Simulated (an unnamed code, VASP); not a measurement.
# HfO2 in two plane-wave programs

Wanted: the spread between two codes on one cell, functional and k mesh. The cell is taken from a series of runs on this material, whose earlier steps may have relaxed, scaled, displaced or heated it; both programs get it as it stands.

Main program and level: unnamed code; plane waves, with VASP 6.6.1 beside it; PBE.

### Step 1. The structure

The cell holds 3 atoms: 1 Hf and 2 O. Cell: a = 3.252 Å, b = 3.204 Å, c = 28.308 Å, α = 90.0°, β = 90.0°, γ = 120.5°. Vacuum lies along c.

### Step 2. The unnamed code: zone-centre phonons, PBE, pair 1

The unnamed code runs on its PAW soft_1 files.

Second derivatives magnify differences that forces hide, and they need a tight electronic threshold.

Contents of input.yaml:

```yaml
crystal:
  lattice:
    - [3.2523832784, 0.0, 0.0]
    - [-1.6261916392, 2.7603136111, 0.0]
    - [0.0, 0.0, 28.308]
  atoms:
    - { symbol: Hf, position: [0.0, 0.0, 0.3532570298] }
    - { symbol: O, position: [0.3344793864, 0.6689587728, 0.388068382] }
    - { symbol: O, position: [0.6655206136, 0.3310412272, 0.3184456776] }
  periodic: [true, true, false]
kpoints:
  mp_grid: { grid: [9, 9, 1] }
hamiltonian:
  xc: pbe
  pseudopotentials: { kind: paw, paw: { folder: soft_1 } }
scf:
  occupations: { method: fixed }
output:
  eigenvalues: true
phonons:
  method: dfpt
```

Run with:

```bash
> dft run input.yaml --threads 4 --pin off --max-ram 16384MiB --backend cpu --events-out ev --progress --plain --runs-dir out
```

Numbers of over 12 decimals in the logs are rounded to 6 here.

The program printed:

```text
Warning: crystal.symmetry: narrowed to the stabiliser of the run's FFT grids — unitary ops 4 → 2. A phonons.method: dfpt run fills in the rows of the dynamical matrix that it does not solve by its symmetry operations, which is exact only for operations that map its FFT grids onto themselves: filled in by any other, the frequencies could depend on the order in which like atoms are typed, or, by more than the grids' own error, on where the crystal sits among the grids' points. Excluded: 2 operations. The run can therefore solve more perturbations, solve them on more k-points, or both, and cost more. [rest of the remark cut]
Engine: dft, aarch64-unknown-linux-gnu
Pseudopotentials: kind: paw
Pseudopotential: Hf, paw, valence charge 26, recommended cutoff 420 eV (normal), soft_1/Hf.paw
Pseudopotential: O, paw, valence charge 6, recommended cutoff 420 eV (normal), soft_1/O.paw
Functional definition: PBE
  parameter kappa = 0.804
  parameter beta = 0.066725
  exchange = pbe_x(kappa = kappa, mu = beta*pi^2/3)
  correlation = pbe_c(beta = beta)
Crystal: 3 atoms, lattice volume = 254.138 Å³
Basis set: ecut = 420 eV, 5031 PW (Γ), exchange–correlation on 48×48×384 points (8 copies of the dense FFT grid, shifted against one another)
Bands: 23, of which v1, the nominal top of the filled ones, is band 19 counted from 1 (18 counted from 0)
Symmetry: 4 space group operations
k-points: 25 of 81 (irreducible under 2 space group operations, time reversal used)
Non-local potential: Hf, projectors of the file, l = 0: 3, l = 1: 2, l = 2: 2, l = 3: 3
Non-local potential: O, projectors of the file, l = 0: 2, l = 1: 2, l = 2: 1
PAW form: soft (Blöchl's): semilocal exchange-correlation on the pseudo side does not see the compensation charge
PAW one-centre angular grid: Hf, 590 points (default); XC on 64 Gauss nodes
PAW one-centre angular grid: O, 110 points (default); XC on 64 Gauss nodes
Initial density: superposition of atomic densities (neutral atoms: chi_scale 0, normalization atom)
Initial wavefunctions: pseudopotential atomic-orbital guess
Functional: x = pbe(κ = 0.804, μ = 0.219515), c = pbe(β = 0.066725)
SCF iter   1: F=—  HF=-16865.820205 eV  |F-HF|=—  |Δ(HF+E_count)|=         —  Δρ=7.35e-2  dr2=1.46e1  ethr=3.10e-3  ⟨swp⟩=6.5  Hψ=2990  notcnv=0  defer=45
preconditioner: auto → none  [insulator: Δε(μ)=7.552 eV  Ē_g=18.045 eV  n_scr=16 (ndim 8)  ℏωp=14.0 eV  f_vac=0.809  ε∞_Penn≈1.6]
SCF iter   2: F=—  HF=-16863.609162 eV  |F-HF|=—  |Δ(HF+E_count)|=    2.21e0  Δρ=6.42e-2  dr2=7.73e0  ethr=3.10e-3  ⟨swp⟩=5.0  Hψ=2079  notcnv=0  defer=41
SCF iter   3: F=—  HF=-16861.854421 eV  |F-HF|=—  |Δ(HF+E_count)|=    1.75e0  Δρ=1.11e-2  dr2=2.55e-1  ethr=3.10e-3  ⟨swp⟩=4.5  Hψ=1793  notcnv=0  defer=45
SCF iter   4: F=—  HF=-16861.828958 eV  |F-HF|=—  |Δ(HF+E_count)|=   2.55e-2  Δρ=3.72e-3  dr2=2.81e-2  ethr=6.71e-4  ⟨swp⟩=3.9  Hψ=1469  notcnv=0  defer=50
SCF iter   5: F=—  HF=-16861.823747 eV  |F-HF|=—  |Δ(HF+E_count)|=   5.21e-3  Δρ=9.23e-4  dr2=2.85e-3  ethr=7.38e-5  ⟨swp⟩=3.2  Hψ=1363  notcnv=0  defer=50
SCF iter   6: F=—  HF=-16861.823031 eV  |F-HF|=—  |Δ(HF+E_count)|=   7.16e-4  Δρ=1.80e-4  dr2=5.25e-5  ethr=7.50e-6  ⟨swp⟩=3.3  Hψ=1370  notcnv=0  defer=50
SCF iter   7: F=—  HF=-16861.823027 eV  |F-HF|=—  |Δ(HF+E_count)|=   4.38e-6  Δρ=8.53e-5  dr2=1.59e-5  ethr=1.38e-7  ⟨swp⟩=3.6  Hψ=1447  notcnv=0  defer=50
SCF iter   8: F=—  HF=-16861.823025 eV  |F-HF|=—  |Δ(HF+E_count)|=   1.68e-6  Δρ=3.66e-5  dr2=4.76e-6  ethr=4.19e-8  ⟨swp⟩=3.0  Hψ=1245  notcnv=0  defer=49
SCF iter   9: F=—  HF=-16861.823026 eV  |F-HF|=—  |Δ(HF+E_count)|=   1.20e-6  Δρ=7.79e-6  dr2=2.09e-7  ethr=1.25e-8  ⟨swp⟩=3.5  Hψ=1241  notcnv=0  defer=46
SCF iter  10: F=—  HF=-16861.823027 eV  |F-HF|=—  |Δ(HF+E_count)|=   7.24e-7  Δρ=6.66e-7  dr2=1.24e-9  ethr=5.51e-10  ⟨swp⟩=3.1  Hψ=1332  notcnv=0  defer=44
SCF iter  11: F=-16861.823027 eV  HF=-16861.823027 eV  |F-HF|=7.64e-11  |Δ(HF+E_count)|=  3.42e-10  Δρ=1.25e-7  dr2=4.29e-11  ethr=1.00e-12  ⟨swp⟩=23.0  Hψ=7182  notcnv=0
SCF 1 converged in 11 iterations: F = -16861.823027 eV  dr2 = 4.29e-11
  greatest PAW one-centre occupation: 0.999 electrons in one spin orbital (limit 2), on the Hf atom at site 0 (counted from 0), in its partial waves of l = 0
DFPT response loops at Γ: preconditioner auto → none (the input reference at scf.mixing.eps_inf says where Resta's filter doesn't serve); β = 0.50; Broyden in place of MSR1
SCF converged after 11 iterations
Free energy (F): -16861.823027 eV
Harris-Foulkes:  -16861.823027 eV  (|F-HF|=7.64e-11)
Internal energy: -16861.823027 eV  (E = F + TS)
E sigma→0 (E₀):  -16861.823027 eV
Fermi energy:    -7.944566 eV
--- Per-component energies (eV) ---
  E_band       = -818.943289
  E_kinetic    = 741.862683
  E_local      = -98026.511150  (includes V_loc(G=0)·N_el)
  E_nonlocal   = 169.036616
  E_hartree    = 48442.384705
  E_xc         = -409.266967
  E_vxc        = -436.868585  (∫ρ·V_xc dr)
  E_paw        = -8025.900554  (= ΣΔE_a)
  E_vpaw       = -151.233055  (= ΣTr[D̂ρ^β])
  E_aug_tail   = 0.001501  (compensation charges beyond the density's cutoff)
  E_ewald      = 40246.570139
  E_smearing   = -0.000000  (= −TS)
  E_closure    = -0.000000  (closes the sum)
  Σ components = -16861.823027   (vs F -16861.823027, Δ=0.00e0)
--- Band table (eV; the first three rows and the last of 25) ---
  k-point 0: bands = [... 15 lower, -11.2330, -8.5322, -8.1742, -8.0906, -2.8243, -2.6596, -2.2577, -0.5306]
  k-point 1: bands = [... 15 lower, -11.0737, -8.6180, -8.3594, -8.3259, -2.7446, -2.5196, -1.8777, -0.4183]
  k-point 2: bands = [... 15 lower, -10.7431, -9.4752, -8.7185, -8.0207, -2.8858, -1.8212, -1.4476, -0.1475]
  k-point 24: bands = [... 15 lower, -10.3647, -9.2965, -9.2961, -8.0941, -2.3810, -2.0172, -1.2483, 1.1559]
--- Phonons (Γ-DFPT): 9 representative perturbations + reference, on 25 of 81 k-points (Σ response iterations 42) ---
  ASR residual: 1.400e-4 → 0.000e0 eV/Å²; symmetrization residual: 4.346e-6 eV/Å²
  The last average, over the group as it would stand without the narrowing to the FFT grids, took up to 9.934e-7 eV/Å² of the zone centre's force constants
  ASR residual per site (eV/Å²): 9.13e-5 1.26e-4 1.40e-4
  Γ frequencies (cm⁻¹): 0.00 0.00 0.00 262.61 281.42 504.29 517.19 533.66 547.50
  non-analytic LO–TO correction: not included (Born effective charges unavailable; polar crystals: no LO–TO splitting at Γ)
```

Elapsed: 51 s, on 4 threads of Arm Neoverse V1, shared host; peak memory 0.94 GiB.

(Continued in part 2 of 3.)

[Lines on the potential files, build, host, timing and source positions are cut from VASP's logs without a mark.]

[Logs are printed without paths, hosts, clocks, repeated set-up lines and the standing remarks that a program may print on its own settings, such as how far it seeks lower states.]

[Hosts, paths, dates, database ids (printed as entryN), source tags and the programs' standing remarks are cut or masked in the printed files.]

[VASP runs that did not converge can be left out without a line of their own.]
